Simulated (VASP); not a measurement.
Input for VASP

KPOINTS:
```
Automatic mesh
0
Gamma
6 6 6
0 0 0
```

### INCAR
```
SYSTEM = AgCl
PREC = Accurate
ENCUT = 400
EDIFF = 1E-6
NELM = 100
ALGO = Normal
LREAL = .FALSE.
LASPH = .TRUE.
ISMEAR = 0
SIGMA = 0.05
GGA = PE
LMAXMIX = 4
LWAVE = .FALSE.
LCHARG = .FALSE.
ISIF = 2
```

### POSCAR
```
AgCl
1
    0.0000000000     2.8305000000     2.8305000000
    2.8305000000     0.0000000000     2.8305000000
    2.8305000000     2.8305000000     0.0000000000
Ag Cl
1 1
Cartesian
  0.0000000000   0.0000000000   0.0000000000
  0.5000000000   0.5000000000   0.5000000000
```

POTCAR, in this order: Ag Cl (PBE.64 set). Program: vasp_std.

Q: Does this input run properly? What does VASP do?

A: There is a fault: fractional coordinates stand under the word Cartesian. The run ends without an error. Against the sound run, the energy per atom (σ→0) rises by 85.305 eV/atom; the pressure goes up by 663.78 GPa; the band gap rises by 1.39 eV.

### standard output
```
 POSCAR found type information on POSCAR AgCl
 POSCAR found :  2 types and       2 ions
 Reading from existing POTCAR
 Reading from existing POTCAR
 LDA part: xc-table for (Slater+PW92), standard interpolation

 -----------------------------------------------------------------------------
|                                                                             |
|           W    W    AA    RRRRR   N    N  II  N    N   GGGG   !!!           |
|           W    W   A  A   R    R  NN   N  II  NN   N  G    G  !!!           |
|           W    W  A    A  R    R  N N  N  II  N N  N  G       !!!           |
|           W WW W  AAAAAA  RRRRR   N  N N  II  N  N N  G  GGG   !            |
|           WW  WW  A    A  R   R   N   NN  II  N   NN  G    G                |
|           W    W  A    A  R    R  N    N  II  N    N   GGGG   !!!           |
|                                                                             |
|     The distance between some ions is very small. Please check the          |
|     nearest-neighbor list in the OUTCAR file.                               |
|     I HOPE YOU KNOW WHAT YOU ARE DOING!                                     |
|                                                                             |
 -----------------------------------------------------------------------------

 POSCAR, INCAR and KPOINTS ok, starting setup
 WAVECAR not read
 entering main loop
       N       E                     dE             d eps       ncg     rms          rms(c)
DAV:   1     0.258098870828E+03    0.25810E+03   -0.94627E+03   912   0.103E+03
DAV:   2     0.165729228518E+03   -0.92370E+02   -0.90411E+02   997   0.270E+02
DAV:   3     0.159367664464E+03   -0.63616E+01   -0.63332E+01  1057   0.695E+01
DAV:   4     0.159218750886E+03   -0.14891E+00   -0.14881E+00  1012   0.132E+01
DAV:   5     0.159214659508E+03   -0.40914E-02   -0.40911E-02  1086   0.196E+00    0.635E+02
DAV:   6     0.163377966131E+03    0.41633E+01   -0.23787E+00  1097   0.168E+01    0.362E+02
DAV:   7     0.165150574983E+03    0.17726E+01   -0.17303E+00  1067   0.146E+01    0.452E+01
DAV:   8     0.165196400149E+03    0.45825E-01   -0.54533E-01  1027   0.762E+00    0.116E+01
DAV:   9     0.165213895158E+03    0.17495E-01   -0.50251E-02   992   0.196E+00    0.391E+00
DAV:  10     0.165213976153E+03    0.80994E-04   -0.21839E-03  1042   0.373E-01    0.267E+00
DAV:  11     0.165214104930E+03    0.12878E-03   -0.17215E-04  1062   0.108E-01    0.357E-01
DAV:  12     0.165214103431E+03   -0.14994E-05   -0.65384E-06  1037   0.218E-02    0.324E-01
DAV:  13     0.165214111834E+03    0.84036E-05   -0.78756E-06  1067   0.229E-02    0.286E-01
DAV:  14     0.165214112791E+03    0.95717E-06   -0.38979E-06   977   0.146E-02
   1 F= 0.16521411E+03 E0= 0.16521411E+03  d E =-.171303E-22
```

### OUTCAR
```
------------------------ aborting loop because EDIFF is reached ----------------------------------------
  FORCE on cell =-STRESS in cart. coord.  units (eV):
  Direction    XX          YY          ZZ          XY          YZ          ZX
  --------------------------------------------------------------------------------------
  Total      187.5319306    187.5319306    187.5319306    186.2780872    186.2780872    186.2780872
  in kB     6624.7017938   6624.7017938   6624.7017938   6580.4088638   6580.4088638   6580.4088638
  external PRESSURE =    6624.7017938 kB  Pullay stress =       0.0000000 kB
  volume of cell :       45.35
      direct lattice vectors                 reciprocal lattice vectors
     0.000000000  2.830500000  2.830500000    -0.176647235  0.176647235  0.176647235
     2.830500000  0.000000000  2.830500000     0.176647235 -0.176647235  0.176647235
     2.830500000  2.830500000  0.000000000     0.176647235  0.176647235 -0.176647235
  FREE ENERGIE OF THE ION-ELECTRON SYSTEM (eV)
  ---------------------------------------------------
  free  energy   TOTEN  =       165.2141127913 eV

  energy  without entropy=      165.2141127913  energy(sigma->0) =      165.21411279
```
(Selected blocks of OUTCAR.)

To mend it, correct POSCAR.
**POSCAR**
```
AgCl
1
    0.0000000000     2.8305000000     2.8305000000
    2.8305000000     0.0000000000     2.8305000000
    2.8305000000     2.8305000000     0.0000000000
Ag Cl
1 1
Direct
  0.0000000000   0.0000000000   0.0000000000
  0.5000000000   0.5000000000   0.5000000000
```
The mended run (PBE GGA, plane waves, VASP's PBE PAW potentials (set 64)) converges, and its OSZICAR ends with
```
   1 F= -.53964145E+01 E0= -.53964145E+01  d E =-.223573E-12
```

The compound is AgCl in the rock salt structure. The cell was not relaxed at this level, atoms are displaced from their ideal sites.
